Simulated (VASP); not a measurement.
Consider the following.

```xyz
4
Lattice="3.5186 0.0000 0.0000 0.0000 3.5186 0.0000 0.0000 0.0000 3.5186" Properties=species:S:1:pos:R:3 pbc="T T T"
Al     0.0000     0.0000     0.0000
Ni     0.0000     1.7593     1.7593
Ni     1.7593     0.0000     1.7593
Ni     1.7593     1.7593     0.0000
```
Starting moments (μB, in the order of the record's atoms Al Ni Ni Ni): 0.0 0.2 0.2 0.2.

These are PBEsol GGA, VASP's PBE PAW potentials (set 64) (plane waves; VASP) values and carry that method's errors. Run with 500 eV cut-off, 9×9×9 Γ-centred mesh, first-order Methfessel-Paxton smearing of 0.10 eV, potentials Al Ni.

Energy and stress use the plane-wave basis of the starting cell.

Question: The ions, cell shape and volume at an external pressure of 5.0 GPa are relaxed. What does this cell relax into?

Answer: 
```xyz
4
Lattice="3.4908 0.0000 0.0000 0.0000 3.4908 0.0000 0.0000 0.0000 3.4908" Properties=species:S:1:pos:R:3 pbc="T T T"
Al     0.0000     0.0000     0.0000
Ni     0.0000     1.7454     1.7454
Ni     1.7454     0.0000     1.7454
Ni     1.7454     1.7454     0.0000
```
Space group Pm-3m (221), at a tolerance of 0.03 Å. The cell ends with 0.00 μB, on the sites 0.00 0.00 0.00 0.00 μB.

Question: How do energy and volume change from the first to the last step?

Answer: The energy (σ→0) changes by +3.8 meV/atom and the volume by -2.3 %, in 3 ionic steps.

The compound is Ni3Al in the L1_2 structure, a weak itinerant ferromagnet at ambient pressure. Its small moment is sensitive to k-mesh, smearing and functional, so the vanishing moment at this one mesh and smearing doesn't show that pressure has quenched it. This run relaxes it under an external pressure of 5 GPa. Symmetry was kept, so distortions that lower it aren't found.
